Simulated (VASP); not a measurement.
# Ge2Os (Fddd) in VASP: relaxation of cell and atoms with r2SCAN

Aim: the relaxation of cell and atoms of Ge2Os with r2SCAN.

All numbers are computed with VASP 6.6.1; they aren't measurements. Logs are shortened: lines on timing, memory, paths and dates and some standing lists are left out, and cuts for length are marked.

## (1) The cell of the first run

The structure is orthorhombic, space group Fddd (No. 70). Conventional cell: a = 4.757 Å, b = 8.271 Å, c = 8.778 Å, α = 90.00°, β = 90.00°, γ = 90.00°. Within 3.4 Å of Os (site symmetry 222) lie 10 Ge at 2.58 to 2.76 Å and 4 Os at 3.24 Å. Ge (site symmetry 2) has 5 Os at 2.58 to 2.76 Å and 9 Ge at 2.60 to 3.24 Å within 3.4 Å.

## (2) Relaxation of cell and atoms, r2SCAN

File POSCAR:

```
Ge2Os
1.0
    0.0000000000      4.7568380000      0.0000000000
    0.0000000000     -2.3784190000      4.3890360000
    4.1356390000      2.3784190000      0.0000000000
Os Ge
2 4
Direct
    0.0000000000      0.0000000000      0.0000000000
    0.2500000000      0.5000000000      0.5000000000
    0.6700000000      0.0000000000      0.6600000000
    0.3300000000      0.0000000000      0.3400000000
    0.5800000000      0.5000000000      0.8400000000
    0.9200000000      0.5000000000      0.1600000000
```

File INCAR.step1:

```
SYSTEM = Ge2Os
ALGO     = Normal         ! electronic algorithm
EDIFF    = 1E-4           ! SCF threshold, eV
ENCUT    = 600            ! plane-wave cutoff, eV
GGA      = PE             ! functional
ISMEAR   = 0              ! smearing method
LASPH    = .True.         ! aspherical terms in the spheres
LCHARG   = .False.        ! write CHGCAR
LREAL    = .False.        ! projectors in reciprocal space
LWAVE    = .True.         ! write WAVECAR
NELM     = 100            ! most SCF steps
PREC     = Accurate       ! precision mode
SIGMA    = 0.05           ! smearing width, eV
```

File INCAR.step2:

```
SYSTEM = Ge2Os
ALGO     = Normal         ! electronic algorithm
EDIFF    = 1E-6           ! SCF threshold, eV
EDIFFG   = -0.01          ! ionic threshold
ENCUT    = 600            ! plane-wave cutoff, eV
IBRION   = 2              ! ionic algorithm
ISIF     = 3              ! what is computed and relaxed
ISMEAR   = 0              ! smearing method
ISTART   = 1            
LASPH    = .True.         ! aspherical terms in the spheres
LCHARG   = .False.        ! write CHGCAR
LMIXTAU  = .True.       
LREAL    = .False.        ! projectors in reciprocal space
LWAVE    = .False.        ! write WAVECAR
METAGGA  = R2SCAN         ! meta-GGA
NELM     = 100            ! most SCF steps
NSW      = 60             ! ionic steps
PREC     = Accurate       ! precision mode
SIGMA    = 0.05           ! smearing width, eV
```

File KPOINTS:

```
k-points
0
Gamma
  5 5 5
  0 0 0
```

Potentials or basis: VASP PAW PBE potentials, release 64 (Os, Ge_d).

Started as:

```console
cat potpaw_PBE.64/Os/POTCAR potpaw_PBE.64/Ge_d/POTCAR > POTCAR
cp INCAR.step1 INCAR
mpirun -np 1 vasp_std > vasp.out
cp INCAR.step2 INCAR
mpirun -np 1 vasp_std > vasp.out
```

OUTCAR:

```text
SYSTEM = Ge2Os
   EDIFF = 1E-6
   EDIFFG = -0.01
   ENCUT = 600
   IBRION = 2
   ISIF = 3
   ISMEAR = 0
   ISTART = 1
   LASPH = .True.
   LREAL = .False.
   METAGGA = R2SCAN
   NELM = 100
   NSW = 60
   PREC = Accurate

 ion  position               nearest neighbor table
   1  0.000  0.000  0.000-   5 2.58   6 2.58   5 2.58   6 2.58   3 2.73   4 2.73   3 2.76   4 2.76
                             3 2.76   4 2.76   2 3.24   2 3.24   2 3.24   2 3.24
   2  0.250  0.500  0.500-   3 2.58   4 2.58   4 2.58   3 2.58   6 2.73   5 2.73   6 2.76   5 2.76
                             5 2.76   6 2.76   1 3.24   1 3.24   1 3.24   1 3.24
   3  0.670  0.000  0.660-   2 2.58   2 2.58   5 2.60   5 2.60   4 2.72   4 2.72   1 2.73   1 2.76
                             1 2.76   4 2.81
   4  0.330  0.000  0.340-   2 2.58   2 2.58   6 2.60   6 2.60   3 2.72   3 2.72   1 2.73   1 2.76
                             1 2.76   3 2.81
   5  0.580  0.500  0.840-   1 2.58   1 2.58   3 2.60   3 2.60   6 2.72   6 2.72   2 2.73   2 2.76
                             2 2.76   6 2.81
   6  0.920  0.500  0.160-   1 2.58   1 2.58   4 2.60   4 2.60   5 2.72   5 2.72   2 2.73   2 2.76
                             2 2.76   5 2.81

  LATTYP: Found a face centered orthorhombic cell.
 ALAT       =     4.7568380000
 B/A-ratio  =     1.7388185177
 C/A-ratio  =     1.8453586185

  Lattice vectors:

 A1 = (   4.1356390000,   0.0000000000,  -4.3890360000)
 A2 = (   0.0000000000,   2.3784190000,  -4.3890360000)
 A3 = (   4.1356390000,   2.3784190000,   0.0000000000)

Analysis of symmetry for initial positions (statically):
=====================================================================
 Subroutine PRICEL returns:
 Original cell was already a primitive cell.

 Routine SETGRP: Setting up the symmetry group for a
 face centered orthorhombic supercell.

 Subroutine GETGRP returns: Found  8 space group operations
 (whereof  4 operations were pure point group operations)
 out of a pool of  8 trial point group operations.

The static configuration has the point symmetry D_2 .
 The point group associated with its full space group is D_2h.

Analysis of symmetry for dynamics (positions and initial velocities):
=====================================================================
 Subroutine PRICEL returns:
 Original cell was already a primitive cell.

 Routine SETGRP: Setting up the symmetry group for a
 face centered orthorhombic supercell.

 Subroutine GETGRP returns: Found  8 space group operations
 (whereof  4 operations were pure point group operations)
 out of a pool of  8 trial point group operations.

The dynamic configuration has the point symmetry D_2 .
 The point group associated with its full space group is D_2h.

 Subroutine INISYM returns: Found  8 space group operations
 (whereof  4 operations are pure point group operations),
 and found     1 'primitive' translations

----------------------------------------------------------------------------------------

                                     Primitive cell

  volume of cell :      86.3436

  direct lattice vectors                    reciprocal lattice vectors
     0.000000000  4.756838000  0.000000000    -0.120900301  0.210223682  0.113920232
     0.000000000 -2.378419000  4.389036000     0.000000000  0.000000000  0.227840464
     4.135639000  2.378419000  0.000000000     0.241800602  0.000000000  0.000000000

  length of vectors
     4.756838000  4.992045067  4.770784723     0.267934131  0.227840464  0.241800602

  position of ions in fractional coordinates (direct lattice)
     0.000000000  0.000000000  0.000000000
     0.250000000  0.500000000  0.500000000
     0.670000000  0.000000000  0.660000000
     0.330000000  0.000000000  0.340000000
     0.580000000  0.500000000  0.840000000
     0.920000000  0.500000000  0.160000000

  ion indices of the primitive-cell ions
   primitive index   ion index
                 1           1
                 2           2
                 3           3
                 4           4
                 5           5
                 6           6

----------------------------------------------------------------------------------------

 KPOINTS: k-points

Automatic generation of k-mesh.
 Grid dimensions read from file:
 generate k-points for:    5    5    5

 Generating k-lattice:

  Cartesian coordinates                     Fractional coordinates (reciprocal lattice)
    -0.024180060  0.042044736  0.022784046     0.200000000  0.000000000  0.000000000
     0.000000000  0.000000000  0.045568093     0.000000000  0.200000000  0.000000000
     0.048360120  0.000000000  0.000000000     0.000000000  0.000000000  0.200000000

  Length of vectors
     0.053586826  0.045568093  0.048360120

  Shift w.r.t. Gamma in fractional coordinates (k-lattice)
     0.000000000  0.000000000  0.000000000

 Subroutine IBZKPT returns following result:
 ===========================================

 Found     27 irreducible k-points:

 Following reciprocal coordinates:
            Coordinates               Weight
  0.000000  0.000000  0.000000      1.000000
  0.200000  0.000000  0.000000      8.000000
  0.400000  0.000000 -0.000000      8.000000
  0.000000  0.200000  0.000000      2.000000
  0.200000  0.200000  0.000000      8.000000
  0.400000  0.200000 -0.000000      8.000000
[... 16 lines left out ...]
 -0.200000  0.000000  0.400000      4.000000
  0.000000  0.200000  0.400000      4.000000
 [... further k-points ...]
   k-points           NKPTS =     27   k-points in BZ     NKDIM =     27   number of bands    NBANDS=     43
   number of dos      NEDOS =    301   number of ions     NIONS =      6
   total plane-waves  NPLWV =  64000
   dimension x,y,z NGX =    40 NGY =   40 NGZ =   40
   dimension x,y,z NGXF=    80 NGYF=   80 NGZF=   80
   ions per type =               2   4
   NGX,Y,Z   is equivalent  to a cutoff of  13.98, 13.32, 13.94 a.u.
   NGXF,Y,Z  is equivalent  to a cutoff of  27.96, 26.64, 27.88 a.u.
 SYSTEM =  Ge2Os
   PREC   = accura    normal or accurate (medium, high low for compatibility)
   ISTART =      1    job   : 0-new  1-cont  2-samecut
   ICHARG =      0    charge: 1-file 2-atom 10-const
   ISPIN  =      1    spin polarized calculation?
   LNONCOLLINEAR =      F non collinear calculations
   LSORBIT =      F    spin-orbit coupling
   LASPH  =      T    aspherical Exc in radial PAW
   ENCUT  =  600.0 eV  44.10 Ry    6.64 a.u.   9.50  9.97  9.53*2*pi/ulx,y,z
   NELM   =    100;   NELMIN=  2; NELMDL=  0     # of ELM steps
   EDIFF  = 0.1E-05   stopping-criterion for ELM
   LREAL  =      F    real-space projection
   EDIFFG = -.1E-01   stopping-criterion for IOM
   NSW    =     60    number of steps for IOM
   IBRION =      2    ionic relax: 0-MD 1-quasi-New 2-CG
   NFREE  =      1    steps in history (QN), initial steepest desc. (CG)
   ISIF   =      3    stress and relaxation
   ISYM   =      2    0-nonsym 1-usesym 2-fastsym
   POTIM  = 0.5000    time-step for ionic-motion
   TEBEG  =    0.0;   TEEND  =   0.0 temperature during run
   PSTRESS=    0.0 pullay stress
   NELECT =      72.0000    total number of electrons
   NUPDOWN=      -1.0000    fix difference up-down
   EMIN   =  10.00;   EMAX   =-10.00  energy-range for DOS
   EFERMI =   0.00;   METHOD = LEGACY
   ISMEAR =     0;   SIGMA  =   0.05  broadening in eV -4-tet -1-fermi 0-gaus
   EFERMI_NEDOS =   21; number of points for ismear=-14 and -15
   IALGO  =     38    algorithm
   IMIX   =      4    mixing-type and parameters
     AMIX     =   0.40;   BMIX     =  1.00
     AMIX_MAG =   1.60;   BMIX_MAG =  1.00
  volume/ion in A,a.u.               =      14.39        97.11
  Fermi-wavevector in a.u.,A,eV,Ry     =   1.540904  2.911887 32.305477  2.374386
  Thomas-Fermi vector in A             =   2.646925
   LORBIT       =      0    0 simple, 1 ext, 2 COOP (PROOUT), +10 PAW based schemes
   METAGGA = R2SCAN    functional components
   LHFCALC =     F    Hartree Fock is set to
   AEXX    =    0.0000 exact exchange contribution
   IVDW    =     0    specifies the selected vdW correction
   LEPSILON=     F    determine dielectric tensor
   LRPA    =     F    only Hartree local field effects (RPA)
 conjugate gradient relaxation of ions
 non-spin polarized calculation
 Gauss-broadening in eV      SIGMA  =   0.05
  energy-cutoff  :      600.00
  volume of cell :       86.34
 maximum number of plane-waves:      2907
 NGX is ok and might be reduce to    40
   NGX = 19   NGY = 19   NGZ = 19

--------------------------------------- Ionic step        1  -------------------------------------------

 number of electron      71.9999988 magnetization

 Free energy of the ion-electron system (eV)
  ---------------------------------------------------
  ext. energy  EPLUGINS =         0.00000000
  ---------------------------------------------------
  free energy    TOTEN  =      -157.73107627 eV

  energy without entropy =     -157.72215223  energy(sigma->0) =     -157.72661425

 E-fermi :  10.0968     XC(G=0): -14.4418

 val. band max:       10.0964416388   @ k =  -0.2000   0.0000   0.2000
 cond. band min:      10.0994008454   @ k =   0.2000   0.4000   0.0000
 fundamental gap:      0.0029592066
 Fermi energy:        10.0968285261

 k-point     1 :       0.0000    0.0000    0.0000
  band No.  band energies     occupation
      1     -16.3322      2.00000
      2     -16.2921      2.00000
      3     -16.2850      2.00000
      4     -16.2459      2.00000
      5     -16.2313      2.00000
      6     -16.2143      2.00000
[... 1208 lines left out ...]
  FREE ENERGIE OF THE ION-ELECTRON SYSTEM (eV)
  ---------------------------------------------------
  free  energy   TOTEN  =      -158.1360635005 eV

  energy  without entropy=     -158.1284553763  energy(sigma->0) =     -158.13225944

[... ionic steps 4 to 11 ...]

--------------------------------------- Ionic step       12  -------------------------------------------

 number of electron      71.9999993 magnetization

------------------------ aborting loop because EDIFF is reached ----------------------------------------

  FORCE on cell =-STRESS in cart. coord.  units (eV):
  Direction    XX          YY          ZZ          XY          YZ          ZX
  --------------------------------------------------------------------------------------
  -------------------------------------------------------------------------------------
  Total        0.1673911      0.1374244      0.0050361      0.0000000      0.0000000      0.0000000
  in kB        2.9524722      2.4239151      0.0888274      0.0000000      0.0000000      0.0000000
  external PRESSURE =       1.8217382 kB  Pullay stress =       0.0000000 kB
[... 65 lines left out ...]
  energy  without entropy=     -158.5323233073  energy(sigma->0) =     -158.53578248

--------------------------------------- Ionic step       14  -------------------------------------------

 number of electron      71.9999993 magnetization

 Free energy of the ion-electron system (eV)
  ---------------------------------------------------
  ext. energy  EPLUGINS =         0.00000000
  ---------------------------------------------------
  free energy    TOTEN  =      -158.53938431 eV

  energy without entropy =     -158.53248506  energy(sigma->0) =     -158.53593469

 E-fermi :   9.0236     XC(G=0): -14.0962

 val. band max:        9.0095580927   @ k =   0.0000   0.2000   0.4000
 cond. band min:       9.0285904207   @ k =   0.4000   0.0000  -0.0000
 fundamental gap:      0.0190323279
 Fermi energy:         9.0235776134

 k-point     1 :       0.0000    0.0000    0.0000
  band No.  band energies     occupation
      1     -16.9952      2.00000
      2     -16.9769      2.00000
      3     -16.9218      2.00000
      4     -16.9145      2.00000
      5     -16.9055      2.00000
      6     -16.9039      2.00000
[... 1128 lines left out ...]
  FREE ENERGIE OF THE ION-ELECTRON SYSTEM (eV)
  ---------------------------------------------------
  free  energy   TOTEN  =      -158.5393843125 eV

  energy  without entropy=     -158.5324850622  energy(sigma->0) =     -158.53593469

 reached required accuracy - stopping structural energy minimisation
```

It took 78 min on 1 thread of Intel Xeon Platinum 8375C at 2.90GHz (Ice Lake), shared host; peak memory 0.34 GiB.

Results:

```
Free energy                           : -158.5394 eV
Relaxed volume                        : 15.15 Å³/atom
Relaxed cell                          : a = 4.559 Å, b = 5.476 Å, c = 4.607 Å, α = 101.89°, β = 60.34°, γ = 114.60°
Space group after relaxing (to 0.1 Å) : Fddd (No. 70)
Energy gained by relaxing             : 134.7 meV/atom
Ionic steps                           : 14
Pressure after relaxing               : 0.0 GPa
Largest force after relaxing          : 0.005 eV/Å
Band gap on the k mesh                : zero (bands 36 and 37 overlap by 1.34 eV)
```

Forces on the atoms (eV/Å):
```
Os   0.000  0.000  0.000
Os   0.000  0.000  0.000
Ge  -0.005  0.000  0.000
Ge   0.005  0.000  0.000
Ge   0.005  0.000  0.000
Ge  -0.005  0.000  0.000
```

Stress tensor (GPa, compression positive):
```
 0.00  0.00  0.00
 0.00  0.06  0.00
 0.00  0.00 -0.08
```

Step by step:
```csv
step,energy change (eV),largest force (eV/Å),pressure (GPa),volume (Å³)
1,0.0000,0.1177,11.10,86.34
2,-0.2311,0.1301,-12.99,99.17
3,-0.4050,0.0614,-5.21,93.62
4,-0.7738,0.0578,-1.68,91.38
5,-0.8044,0.0527,0.54,90.59
6,-0.8043,0.0514,0.66,90.52
7,-0.8072,0.0202,-0.42,91.17
8,-0.8074,0.0270,-0.19,91.04
9,-0.8083,0.0082,0.12,90.85
10,-0.8083,0.0067,0.32,90.83
11,-0.8083,0.0080,0.09,90.84
12,-0.8083,0.0065,0.18,90.84
13,-0.8082,0.0008,-0.25,91.01
14,-0.8083,0.0051,-0.01,90.89
```

Final structure:
```
CELL_PARAMETERS angstrom
0.00000 4.55921 0.00000
0.00000 -2.27960 4.97938
4.00374 2.27960 0.00000
ATOMIC_POSITIONS crystal
Os 0.00000 0.00000 0.00000
Os 0.25000 0.50000 0.50000
Ge 0.67020 0.00000 0.65961
Ge 0.32980 0.00000 0.34039
Ge 0.57980 0.50000 0.84039
Ge 0.92020 0.50000 0.15961
```

Caveat: the PAW data sets were made with another functional, which shifts forces and pressure a little; spin-orbit coupling is left out, which moves the levels of the heavy elements.
